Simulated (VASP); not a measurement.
An input for VASP 6.6.1 (Tl):

File INCAR:

```
SYSTEM = Tl
PREC = Accurate
ENCUT = 520
ISMEAR = 0
SIGMA = 0.1
LREAL = .False.
LASPH = .True.
NELM = 100
NBANDS = 26
GGA = PE
ALGO = Normal
EDIFF = 1E-4
LWAVE = .True.
LCHARG = .False.
```

Contents of KPOINTS:

```
regular mesh
0
Gamma
  6 6 4
  0 0 0
```

Contents of POSCAR:

```
Tl
1.0
    5.7358106592      0.0000000001      0.0000000000
   -2.8679053297      4.9673577421      0.0000000000
    0.0000000000      0.0000000000      3.1834430202
Tl
3
Direct
    0.3333353256      0.0000000000      0.3333333333
    0.0000000000      0.3333353256      0.6666666667
    0.6666646744      0.6666646744      0.0000000000
```

Potentials or basis: VASP PAW PBE potentials, release 64 (Tl_d).

Run with:

```bash
$ cat potpaw_PBE.64/Tl_d/POTCAR > POTCAR
$ mpirun -np 1 vasp_std > vasp.out
```

**Question.** How does this run end?

**Answer.** The run stopped without a result. It printed:

OUTCAR:

```text
SYSTEM = Tl
   PREC = Accurate
   ENCUT = 520
   ISMEAR = 0
   LREAL = .False.
   LASPH = .True.
   NELM = 100
   GGA = PE
   EDIFF = 1E-4

[... 39 lines left out ...]
|     E        R     R  R     R  O     O  R     R     ###     ###     ###     |
|     E        R     R  R     R  O     O  R     R     ###     ###     ###     |
|     EEEEE    RRRRRR   RRRRRR   O     O  RRRRRR       #       #       #      |
|     E        R   R    R   R    O     O  R   R                               |
|     E        R    R   R    R   O     O  R    R      ###     ###     ###     |
|     EEEEEEE  R     R  R     R  OOOOOOO  R     R     ###     ###     ###     |
|                                                                             |
|     PRICELV: current lattice and primitive lattice are incommensurate       |
|     within SYMPREC.                                                         |
|                                                                             |
|       ---->  I REFUSE TO CONTINUE WITH THIS SICK JOB ... BYE!!! <----       |
|                                                                             |
 -----------------------------------------------------------------------------
```

On the terminal:

```text
POSCAR found type information on POSCAR Tl
 POSCAR found :  1 types and       3 ions
[... 18 lines left out ...]

1
```

Cost: the r2SCAN single point behind this (3 atoms in its input) lasted 0.5 s of wall time on one MPI rank of Intel Xeon Platinum 8375C (Ice Lake). The host was shared with other jobs.
